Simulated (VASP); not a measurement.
Output of a VASP run:

File OSZICAR:
```
       N       E                     dE             d eps       ncg     rms          rms(c)
DAV:   1     0.168907572434E+03    0.16891E+03   -0.10464E+04  2712   0.145E+03
DAV:   2    -0.127712479592E+02   -0.18168E+03   -0.17506E+03  3159   0.501E+02
DAV:   3    -0.224839870315E+02   -0.97127E+01   -0.93678E+01  3827   0.978E+01
DAV:   4    -0.230583809254E+02   -0.57439E+00   -0.57226E+00  4033   0.237E+01
DAV:   5    -0.230816337060E+02   -0.23253E-01   -0.23245E-01  4049   0.347E+00    0.124E+01
DAV:   6    -0.198337770231E+02    0.32479E+01   -0.15823E+01  4342   0.379E+01    0.453E+00
DAV:   7    -0.196844252504E+02    0.14935E+00   -0.86137E-01  4016   0.102E+01    0.263E+00
DAV:   8    -0.196734524641E+02    0.10973E-01   -0.17612E-01  3763   0.474E+00    0.821E-01
DAV:   9    -0.196699576412E+02    0.34948E-02   -0.32720E-02  3764   0.194E+00    0.455E-01
DAV:  10    -0.196701737048E+02   -0.21606E-03   -0.19998E-03  3928   0.578E-01    0.153E-01
DAV:  11    -0.196700830825E+02    0.90622E-04   -0.68880E-04  3759   0.274E-01    0.408E-02
DAV:  12    -0.196700828076E+02    0.27485E-06   -0.37742E-05  3464   0.701E-02    0.793E-03
DAV:  13    -0.196700832381E+02   -0.43051E-06   -0.39025E-06  4295   0.278E-02    0.702E-03
DAV:  14    -0.196700836450E+02   -0.40688E-06   -0.33697E-07  2839   0.728E-03    0.515E-04
DAV:  15    -0.196700836885E+02   -0.43496E-07   -0.35415E-08  1712   0.301E-03
   1 F= -.19670084E+02 E0= -.19669864E+02  d E =-.658598E-03
```

### OUTCAR
```
------------------------ aborting loop because EDIFF is reached ----------------------------------------
  FORCE on cell =-STRESS in cart. coord.  units (eV):
  Direction    XX          YY          ZZ          XY          YZ          ZX
  --------------------------------------------------------------------------------------
  Total        0.0204201      0.0204201      0.0204201      0.0000000      0.0000000      0.0000000
  in kB        1.5023294      1.5023294      1.5023294      0.0000000      0.0000000      0.0000000
  external PRESSURE =       1.5023294 kB  Pullay stress =       0.0000000 kB
  volume of cell :       21.78
      direct lattice vectors                 reciprocal lattice vectors
     0.000000000  2.216450067  2.216450067    -0.225585953  0.225585953  0.225585953
     2.216450067  0.000000000  2.216450067     0.225585953 -0.225585953  0.225585953
     2.216450067  2.216450067  0.000000000     0.225585953  0.225585953 -0.225585953
  FREE ENERGIE OF THE ION-ELECTRON SYSTEM (eV)
  ---------------------------------------------------
  free  energy   TOTEN  =       -19.6700836885 eV

  energy  without entropy=      -19.6694250904  energy(sigma->0) =      -19.66986416
```
(Selected blocks of OUTCAR.)

**POSCAR**
```
NbN
1
    0.0000000000     2.2164500674     2.2164500674
    2.2164500674     0.0000000000     2.2164500674
    2.2164500674     2.2164500674     0.0000000000
Nb N
1 1
Direct
  0.0000000000   0.0000000000   0.0000000000
  0.5000000000   0.5000000000   0.5000000000
```

Task: Reconstruct the remaining input files.

Result: One answer among several that fit: the input of the run itself, revPBE GGA, plane waves, VASP's PBE PAW potentials (set 64).

### INCAR
```
SYSTEM = NbN
PREC = Accurate; ENCUT = 520; LREAL = F
LASPH = T
EDIFF = 1E-7; NELM = 100; ALGO = Normal
LMAXMIX = 4
ISMEAR = 1; SIGMA = 0.1
GGA = RE
ISIF = 2
LWAVE = F; LCHARG = F
```

### KPOINTS
```
Automatic mesh
0
Gamma
14 14 14
0 0 0
```

POTCAR, in this order: Nb_sv N (PBE.64 set). Program: vasp_std.

The compound is NbN in the rock salt structure, the cubic δ form, which competes with hexagonal ones. It was relaxed first. VASP warned that the highest band is occupied, so more bands are needed.
